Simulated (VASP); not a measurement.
All values below come from PBEsol GGA, VASP's PBE PAW potentials (set 64) (plane waves; VASP).

VASP input:

**KPOINTS**
```
K-points
0
G
 7 7 7
0 0 0
```

**INCAR**
```
SYSTEM = SnS
PREC = Accurate; ENCUT = 530; LREAL = .False.
LASPH = .True.
EDIFF = 1E-7; NELM = 100; ALGO = Normal
LMAXMIX = 4
ISMEAR = 0; SIGMA = 0.05
GGA = PS
IBRION = 6; NSW = 1; ISIF = 3
POTIM = 0.015; NFREE = 2
LWAVE = .False.; LCHARG = .False.
```

File POSCAR:
```
SnS
1
    0.0000000000     2.8711861476     2.8711861476
    2.8711861476     0.0000000000     2.8711861476
    2.8711861476     2.8711861476     0.0000000000
Sn S
1 1
Direct
  0.5000000000   0.5000000000   0.5000000000
  0.0000000000   0.0000000000   0.0000000000
```

POTCAR, in this order: Sn_d S (PBE.64 set). Program: vasp_std.

The resulting files:

File OUTCAR:
```


   1 f  =    1.417519 THz     8.906537 2PiTHz   47.283358 cm-1     5.862387 meV

   2 f  =    1.417519 THz     8.906537 2PiTHz   47.283358 cm-1     5.862387 meV

   3 f  =    1.417519 THz     8.906537 2PiTHz   47.283358 cm-1     5.862387 meV

   4 f/i=    0.003036 THz     0.019076 2PiTHz    0.101269 cm-1     0.012556 meV

   5 f/i=    0.003036 THz     0.019076 2PiTHz    0.101269 cm-1     0.012556 meV

   6 f/i=    0.003036 THz     0.019076 2PiTHz    0.101269 cm-1     0.012556 meV

 ELASTIC MODULI CONTR FROM IONIC RELAXATION (kBar)
 Direction    XX          YY          ZZ          XY          YZ          ZX
 --------------------------------------------------------------------------------
 XX           0.0000      0.0000      0.0000      0.0000      0.0000      0.0000
 YY           0.0000      0.0000      0.0000      0.0000      0.0000      0.0000
 ZZ           0.0000      0.0000      0.0000      0.0000      0.0000      0.0000
 XY           0.0000      0.0000      0.0000      0.0000      0.0000      0.0000
 YZ           0.0000      0.0000      0.0000      0.0000      0.0000      0.0000
 ZX           0.0000      0.0000      0.0000      0.0000      0.0000      0.0000
 --------------------------------------------------------------------------------

 TOTAL ELASTIC MODULI (kBar)
 Direction    XX          YY          ZZ          XY          YZ          ZX
 --------------------------------------------------------------------------------
 XX        1534.4766    167.2873    167.2873      0.0000      0.0000     -0.0000
 YY         167.2873   1534.4766    167.2873     -0.0000      0.0000      0.0000
 ZZ         167.2873    167.2873   1534.4766     -0.0000      0.0000      0.0000
 XY           0.0000     -0.0000     -0.0000    194.7415      0.0000      0.0000
 YZ           0.0000      0.0000      0.0000      0.0000    194.7415      0.0000
 ZX          -0.0000      0.0000      0.0000      0.0000      0.0000    194.7415
 --------------------------------------------------------------------------------
```
(Selected blocks of OUTCAR.)

The structure comes from a computed database's SnS entry (Fm-3m); how it stands against other phases isn't given here. It was relaxed first.
